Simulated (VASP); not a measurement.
# SnGeO4 (Cmmm) in VASP: settings compared, part 2 of 2

VASP 6.6.1. Earlier steps stand in the parts before.

## Step 3: Relaxation of cell and atoms, PBEsol

Contents of INCAR:

```
SYSTEM = SnGeO4
ALGO = Normal ; EDIFF = 1E-6
EDIFFG = -0.005 ; ENCUT = 600
GGA = PS ; IBRION = 2
ISIF = 3 ; ISMEAR = 0
KPAR = 2 ; LASPH = .TRUE.
LCHARG = .FALSE. ; LREAL = .FALSE.
LWAVE = .FALSE. ; NELM = 60
NSW = 60 ; PREC = Accurate
SIGMA = 0.02
```

Contents of KPOINTS:

```
k-points
0
G
  4 3 3
  0 0 0
```

Contents of POSCAR:

```
SnGeO4
1.0
    0.0000000000      0.0000000000      3.0730953300
    4.5651570100      0.0000000000      0.0000000000
    0.0000000000      4.5651570100      0.0000000000
Ge Sn O
1 1 4
Direct
    0.5000000000      0.5000000000      0.5000000000
    0.0000000000      0.0000000000      0.0000000000
    0.5000000000      0.1940277000      0.8059723000
    0.5000000000      0.8059723000      0.1940277000
    0.0000000000      0.3059723000      0.3059723000
    0.0000000000      0.6940277000      0.6940277000
```

Potentials or basis: VASP PAW PBE potentials, release 64 (Ge_d, Sn_d, O).

Launch:

```
cat potpaw_PBE.64/Ge_d/POTCAR potpaw_PBE.64/Sn_d/POTCAR potpaw_PBE.64/O/POTCAR > POTCAR
mpirun -np 2 vasp_std > vasp.out
```

OUTCAR:

```text
SYSTEM = SnGeO4
   EDIFF = 1E-6
   EDIFFG = -0.005
   ENCUT = 600
   GGA = PS
   IBRION = 2
   ISIF = 3
   ISMEAR = 0
   LASPH = .TRUE.
   LREAL = .FALSE.
   NELM = 60
   NSW = 60
   PREC = Accurate

 ion  position               nearest neighbor table
   1  0.500  0.500  0.500-   3 1.98   4 1.98   5 1.98   6 1.98   5 1.98   6 1.98
   2  0.000  0.000  0.000-   5 1.98   6 1.98   3 1.98   4 1.98   3 1.98   4 1.98
   3  0.500  0.194  0.806-   1 1.98   2 1.98   2 1.98
   4  0.500  0.806  0.194-   1 1.98   2 1.98   2 1.98
   5  0.000  0.306  0.306-   2 1.98   1 1.98   1 1.98
   6  0.000  0.694  0.694-   2 1.98   1 1.98   1 1.98

  LATTYP: Found a simple tetragonal cell.
 ALAT       =     4.5651570100
 C/A-ratio  =     0.6731631187

  Lattice vectors:

 A1 = (   4.5651570100,   0.0000000000,   0.0000000000)
 A2 = (   0.0000000000,   4.5651570100,   0.0000000000)
 A3 = (   0.0000000000,   0.0000000000,   3.0730953300)

Analysis of symmetry for initial positions (statically):
=====================================================================
 Subroutine PRICEL returns:
 Original cell was already a primitive cell.

 Routine SETGRP: Setting up the symmetry group for a
 simple tetragonal supercell.

 Subroutine GETGRP returns: Found  8 space group operations
 (whereof  8 operations were pure point group operations)
 out of a pool of 16 trial point group operations.

The static configuration has the point symmetry D_2h.

Analysis of symmetry for dynamics (positions and initial velocities):
=====================================================================
 Subroutine PRICEL returns:
 Original cell was already a primitive cell.

 Routine SETGRP: Setting up the symmetry group for a
 simple tetragonal supercell.

 Subroutine GETGRP returns: Found  8 space group operations
 (whereof  8 operations were pure point group operations)
 out of a pool of 16 trial point group operations.

The dynamic configuration has the point symmetry D_2h.

 Subroutine INISYM returns: Found  8 space group operations
 (whereof  8 operations are pure point group operations),
 and found     1 'primitive' translations

----------------------------------------------------------------------------------------

                                     Primitive cell

  volume of cell :      64.0453

  direct lattice vectors                    reciprocal lattice vectors
     0.000000000  0.000000000  3.073095330     0.000000000  0.000000000  0.325404809
     4.565157010  0.000000000  0.000000000     0.219050516  0.000000000  0.000000000
     0.000000000  4.565157010  0.000000000     0.000000000  0.219050516  0.000000000

  length of vectors
     3.073095330  4.565157010  4.565157010     0.325404809  0.219050516  0.219050516

  position of ions in fractional coordinates (direct lattice)
     0.500000000  0.500000000  0.500000000
     0.000000000  0.000000000  0.000000000
     0.500000000  0.194027700  0.805972300
     0.500000000  0.805972300  0.194027700
     0.000000000  0.305972300  0.305972300
     0.000000000  0.694027700  0.694027700

  ion indices of the primitive-cell ions
   primitive index   ion index
                 1           1
                 2           2
                 3           3
                 4           4
                 5           5
[... 37 lines left out ...]
  0.000000 -0.333333  0.333333      2.000000
  0.250000  0.333333  0.333333      4.000000
  0.250000 -0.333333  0.333333      4.000000
  0.500000  0.333333  0.333333      2.000000
  0.500000 -0.333333  0.333333      2.000000
   k-points           NKPTS =     12   k-points in BZ     NKDIM =     12   number of bands    NBANDS=     31
   number of dos      NEDOS =    301   number of ions     NIONS =      6
   total plane-waves  NPLWV =  36288
   dimension x,y,z NGX =    28 NGY =   36 NGZ =   36
   dimension x,y,z NGXF=    56 NGYF=   72 NGZF=   72
   ions per type =               1   1   4
   NGX,Y,Z   is equivalent  to a cutoff of  15.15, 13.11, 13.11 a.u.
   NGXF,Y,Z  is equivalent  to a cutoff of  30.29, 26.22, 26.22 a.u.
 SYSTEM =  SnGeO4
   PREC   = accura    normal or accurate (medium, high low for compatibility)
   ISTART =      0    job   : 0-new  1-cont  2-samecut
   ICHARG =      2    charge: 1-file 2-atom 10-const
   ISPIN  =      1    spin polarized calculation?
   LNONCOLLINEAR =      F non collinear calculations
   LSORBIT =      F    spin-orbit coupling
   LASPH  =      T    aspherical Exc in radial PAW
   ENCUT  =  600.0 eV  44.10 Ry    6.64 a.u.   6.14  9.12  9.12*2*pi/ulx,y,z
   NELM   =     60;   NELMIN=  2; NELMDL= -5     # of ELM steps
   EDIFF  = 0.1E-05   stopping-criterion for ELM
   LREAL  =      F    real-space projection
   EDIFFG = -.5E-02   stopping-criterion for IOM
   NSW    =     60    number of steps for IOM
   IBRION =      2    ionic relax: 0-MD 1-quasi-New 2-CG
   NFREE  =      1    steps in history (QN), initial steepest desc. (CG)
   ISIF   =      3    stress and relaxation
   ISYM   =      2    0-nonsym 1-usesym 2-fastsym
   POTIM  = 0.5000    time-step for ionic-motion
   TEBEG  =    0.0;   TEEND  =   0.0 temperature during run
   PSTRESS=    0.0 pullay stress
   NELECT =      52.0000    total number of electrons
   NUPDOWN=      -1.0000    fix difference up-down
   EMIN   =  10.00;   EMAX   =-10.00  energy-range for DOS
   EFERMI =   0.00;   METHOD = LEGACY
   ISMEAR =     0;   SIGMA  =   0.02  broadening in eV -4-tet -1-fermi 0-gaus
   EFERMI_NEDOS =   21; number of points for ismear=-14 and -15
   IALGO  =     38    algorithm
   IMIX   =      4    mixing-type and parameters
     AMIX     =   0.40;   BMIX     =  1.00
     AMIX_MAG =   1.60;   BMIX_MAG =  1.00
  volume/ion in A,a.u.               =      10.67        72.03
  Fermi-wavevector in a.u.,A,eV,Ry     =   1.527262  2.886106 31.735973  2.332528
  Thomas-Fermi vector in A             =   2.635182
   LORBIT       =      0    0 simple, 1 ext, 2 COOP (PROOUT), +10 PAW based schemes
   GGA     = PS    functional components
   LHFCALC =     F    Hartree Fock is set to
   AEXX    =    0.0000 exact exchange contribution
   IVDW    =     0    specifies the selected vdW correction
   LEPSILON=     F    determine dielectric tensor
   LRPA    =     F    only Hartree local field effects (RPA)
 conjugate gradient relaxation of ions
 non-spin polarized calculation
 Gauss-broadening in eV      SIGMA  =   0.02
  energy-cutoff  :      600.00
  volume of cell :       64.05
 maximum number of plane-waves:      2149
 NGX is ok and might be reduce to    28
   NGX = 13   NGY = 19   NGZ = 19

--------------------------------------- Ionic step        1  -------------------------------------------

 number of electron      52.0000024 magnetization

 Free energy of the ion-electron system (eV)
  ---------------------------------------------------
  ext. energy  EPLUGINS =         0.00000000
  ---------------------------------------------------
  free energy    TOTEN  =       -39.61599655 eV

  energy without entropy =      -39.61599655  energy(sigma->0) =      -39.61599655

------------------------ aborting loop because EDIFF is reached ----------------------------------------

  FORCE on cell =-STRESS in cart. coord.  units (eV):
  Direction    XX          YY          ZZ          XY          YZ          ZX
  --------------------------------------------------------------------------------------
  -------------------------------------------------------------------------------------
  Total        2.4358749      2.4358749      2.2150040      2.3820946      0.0000000      0.0000000
  in kB       60.9365813     60.9365813     55.4112080     59.5911990      0.0000000      0.0000000
  external PRESSURE =      59.0947902 kB  Pullay stress =       0.0000000 kB
[... 101 lines left out ...]
  FREE ENERGIE OF THE ION-ELECTRON SYSTEM (eV)
  ---------------------------------------------------
  free  energy   TOTEN  =       -40.1014261126 eV

  energy  without entropy=      -40.1014261126  energy(sigma->0) =      -40.10142611

[... ionic steps 4 to 9 ...]

--------------------------------------- Ionic step       10  -------------------------------------------

 number of electron      52.0000025 magnetization

------------------------ aborting loop because EDIFF is reached ----------------------------------------
[... 75 lines left out ...]
--------------------------------------- Ionic step       12  -------------------------------------------

 number of electron      52.0000026 magnetization

 Free energy of the ion-electron system (eV)
  ---------------------------------------------------
  ext. energy  EPLUGINS =         0.00000000
  ---------------------------------------------------
  free energy    TOTEN  =       -40.12651344 eV

  energy without entropy =      -40.12651344  energy(sigma->0) =      -40.12651344

 E-fermi :   5.9299     XC(G=0): -11.8733

 val. band max:        5.7681057055   @ k =   0.0000   0.0000   0.0000
 cond. band min:       6.7093992565   @ k =   0.0000   0.0000   0.0000
 fundamental gap:      0.9412935510
 Fermi energy:         5.9299038218

 k-point     1 :       0.0000    0.0000    0.0000
  band No.  band energies     occupation
      1     -18.3603      2.00000
      2     -18.1620      2.00000
      3     -18.1607      2.00000
      4     -18.0947      2.00000
      5     -18.0337      2.00000
      6     -15.2633      2.00000
[... 430 lines left out ...]
  FREE ENERGIE OF THE ION-ELECTRON SYSTEM (eV)
  ---------------------------------------------------
  free  energy   TOTEN  =       -40.1265134366 eV

  energy  without entropy=      -40.1265134366  energy(sigma->0) =      -40.12651344

 reached required accuracy - stopping structural energy minimisation
```

Wall time 95 s (2 MPI ranks of Intel Xeon Platinum 8488C (Sapphire Rapids), shared host); peak memory 0.19 GiB.

What came out:

* Free energy: -40.1265 eV
* Relaxed volume: 10.78 Å³/atom
* Relaxed cell: a = 3.060 Å, b = 4.597 Å, c = 4.597 Å, α = 89.01°, β = 90.00°, γ = 90.00°
* Space group after relaxing (to 0.05 Å): Cmmm (No. 65)
* Energy gained by relaxing: 85.1 meV/atom
* Ionic steps: 12
* Pressure after relaxing: 0.0 GPa
* Band gap on the k mesh: 0.94 eV, direct

The path:
```
step  energy change (eV)  largest force (eV/Å)  pressure (GPa)  volume (Å³)
   1              0.0000                3.0619            5.91        64.05
   2             -0.1325                2.1458           -7.56        67.74
   3             -0.4854                0.2613           -4.11        65.96
   4             -0.4855                0.3145           -3.92        65.92
   5             -0.4968                0.3293            3.43        63.74
   6             -0.5079                0.1728            0.42        64.62
   7             -0.5078                0.1655            0.03        64.66
   8             -0.5103                0.0295           -0.01        64.65
   9             -0.5104                0.0323           -0.02        64.65
  10             -0.5105                0.0125            0.08        64.64
  11             -0.5105                0.0137            0.06        64.64
  12             -0.5105                0.0020           -0.04        64.66
```

Final structure:
```cif
data_structure
_symmetry_space_group_name_H-M 'P 1'
_symmetry_Int_Tables_number 1
_cell_length_a 3.0605
_cell_length_b 4.5970
_cell_length_c 4.5970
_cell_angle_alpha 89.010
_cell_angle_beta 90.000
_cell_angle_gamma 90.000
_cell_volume 64.66
loop_
_atom_site_label
_atom_site_type_symbol
_atom_site_fract_x
_atom_site_fract_y
_atom_site_fract_z
_atom_site_occupancy
Ge1 Ge 0.50000 0.50000 0.50000 1
Sn1 Sn 0.00000 0.00000 0.00000 1
O1 O 0.50000 0.20818 0.79182 1
O2 O 0.50000 0.79182 0.20818 1
O3 O 0.00000 0.31693 0.31693 1
O4 O 0.00000 0.68307 0.68307 1
```

Caveat: the k mesh is coarse (spacing up to 0.51 Å⁻¹), so the values aren't converged; the PAW data sets were made with another functional, which shifts forces and pressure a little; spin-orbit coupling is left out, which moves the levels of the heavy elements. As with any semilocal functional, this PBEsol gap is likely too small.

## Step 4: Relaxation of cell and atoms, PBE

Contents of INCAR:

```
SYSTEM = SnGeO4
  PREC = Accurate
  ENCUT = 600
  EDIFF = 1E-6
  ISMEAR = 0
  SIGMA = 0.02
  LREAL = .False.
  LASPH = .True.
  NELM = 100
  ALGO = Fast
  ISIF = 3
  LWAVE = .False.
  LCHARG = .False.
  GGA = PE
  IBRION = 2
  NSW = 60
  EDIFFG = -0.02
  KPAR = 2
```

Contents of KPOINTS:

```
regular mesh
0
Gamma
  11 7 7
  0 0 0
```

POSCAR is that of step 3.

Launch:

```
cat potpaw_PBE.64/Ge_d/POTCAR potpaw_PBE.64/Sn_d/POTCAR potpaw_PBE.64/O/POTCAR > POTCAR
mpirun -np 2 vasp_std > vasp.out
```

It took 9 min on 2 MPI ranks of AMD EPYC 9R45 (Zen 5), shared host; peak memory 0.33 GiB.

It converged, with:

| Property | Result |
| --- | --- |
| Free energy | -37.6257 eV |
| Relaxed volume | 11.14 Å³/atom |
| Relaxed cell | a = 3.086 Å, b = 4.655 Å, c = 4.655 Å, α = 88.98°, β = 90.00°, γ = 90.00° |
| Space group after relaxing (to 0.05 Å) | Cmmm (No. 65) |
| Energy gained by relaxing | 98.3 meV/atom |
| Ionic steps | 11 |
| Pressure after relaxing | 0.1 GPa |
| Largest force after relaxing | 0.017 eV/Å |
| Band gap on the k mesh | 0.64 eV, direct |

Forces in eV/Å, atoms in the order of the input:
```
Ge   0.000  0.000  0.000
Sn   0.000  0.000  0.000
O   -0.002  0.002  0.000
O    0.002 -0.002  0.000
O    0.012  0.012  0.000
O   -0.012 -0.012  0.000
```

The path:
```csv
step,energy change (eV),largest force (eV/Å),pressure (GPa),volume (Å³)
1,0.0000,3.1820,13.01,64.05
2,-0.0548,2.1024,-11.51,72.39
3,-0.5669,0.2370,-3.25,67.95
4,-0.5673,0.2957,-3.02,67.85
5,-0.5673,0.3443,-2.71,67.78
6,-0.5833,0.2035,2.01,66.21
7,-0.5871,0.0840,0.51,66.68
8,-0.5895,0.0330,0.03,66.84
9,-0.5896,0.0570,-0.08,66.88
10,-0.5898,0.0200,0.09,66.85
11,-0.5898,0.0171,0.08,66.85
```

Final structure:
```
CELL_PARAMETERS angstrom
0.00000 0.00000 3.08596
4.65448 0.04144 0.00000
0.04144 4.65448 0.00000
ATOMIC_POSITIONS crystal
Ge 0.50000 0.50000 0.50000
Sn 0.00000 0.00000 0.00000
O 0.50000 0.20755 0.79245
O 0.50000 0.79245 0.20755
O 0.00000 0.31708 0.31708
O 0.00000 0.68292 0.68292
```

Levels at points of the mesh, in eV from the valence-band top:
```tsv
k point	band 24	band 25	band 26	band 27	band 28	band 29
(0.00, 0.00, 0.00)	-0.80	-0.75	0.00	0.64	5.55	5.56
```

Caveat: spin-orbit coupling is left out, which moves the levels of the heavy elements. A hybrid or GW would open this gap; PBE tends to underestimate it.
